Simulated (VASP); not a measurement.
Write the native input for VASP 6.6.1 that does the following.

* Task: single point
* Functional: PBE
* Potentials or basis: VASP PAW PBE potentials, release 64 (Au, In_d)
* Cutoff: 520 eV
* k mesh: 3 × 3 × 1
* Occupations: fermi-dirac, width 0.05 eV
* Spin: no spin polarisation
* Dipole correction: no
* Further INCAR settings: LREAL = Auto; ALGO = Fast; EDIFF = 1e-07; NBANDS = 106

The structure of InAu3 lies in POSCAR:

```
InAu3
1.0
    5.0448030000      0.0000000000      0.0000000000
    0.0040680000      5.7183850000      0.0000000000
    0.0000000000      0.0000000000     16.2227900000
Au In
12 4
Direct
    0.7014109039      0.0128239005      0.0636774562
    0.6672687939      0.0177941849      0.3580771248
    0.3426000606      0.5012749229      0.2104149163
    0.3028376060      0.4675360263      0.5032291610
    0.8242214563      0.2534720905      0.2082864292
    0.8391219130      0.2370344074      0.5023098986
    0.8222812006      0.7522940481      0.2200006287
    0.8098063987      0.7188422955      0.5020458873
    0.1729075698      0.7461585745      0.0679106368
    0.1694643218      0.7362047151      0.3567348773
    0.1607267905      0.2509845000      0.0698066116
    0.1465907276      0.2452452922      0.3534944976
    0.3249774770      0.9859019636      0.2176525123
    0.3300622654      0.9756375270      0.5074313974
    0.6833586551      0.5113585392      0.0641471658
    0.6642257412      0.4943432455      0.3563276107
```

The cell was built by a generator and needn't be a form met in nature.

The input as run:

INCAR

```
SYSTEM = InAu3
PREC = Accurate
ENCUT = 520
EDIFF = 1E-7
ISMEAR = -1
SIGMA = 0.05
LREAL = Auto
LASPH = .True.
NELM = 100
ALGO = Fast
ISIF = 2
LWAVE = .False.
LCHARG = .True.
GGA = PE
LELF = .True.
LVHAR = .True.
NBANDS = 106
```

KPOINTS

```
regular mesh
0
Gamma
  3 3 1
  0 0 0
```

Potentials or basis: VASP PAW PBE potentials, release 64 (Au, In_d).

Launch:

```sh
$ cat potpaw_PBE.64/Au/POTCAR potpaw_PBE.64/In_d/POTCAR > POTCAR
$ mpirun -np 1 vasp_std > vasp.out
```

Results of the run:

The largest force is 1.470 eV/Å and the band gap on the k mesh is none (metal or under the smearing width).

Caveat: the k mesh is coarse (spacing up to 0.42 Å⁻¹), so the values aren't converged.

It took 9.8 min on 1 thread of Intel(R) Xeon(R) Platinum 8559C (Emerald Rapids) (shared host), peak memory 0.6 GiB.
